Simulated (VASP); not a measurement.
A 63-atom supercell of SiC (zinc blende) holds C vacancy in charge state +1. It is relaxed twice, with the total moment held at 1 and at 3 μB. Level of theory: PBE GGA, VASP's PBE PAW potentials (set 64) (plane waves; VASP 6.6.1). Numerical set-up: PREC = Normal, LREAL = Auto, ISYM = 0, NELECT = 251.0, EDIFF = 1E-5, 400 eV cut-off, 1×1×1 Γ-centred mesh, Gaussian smearing of 0.050 eV, potentials Si C.

The cell is charged, with a uniform compensating background. The supercell is sampled at Γ alone, which is coarse: total energies, pressure and levels can be off, energies of defects by several tenths of an eV.

Question: Which spin state lies lower, and by how much?

Answer: The state with 1 μB lies lower, by 1.53 eV.

The cell is a supercell with a defect, built from SiC (zinc blende).
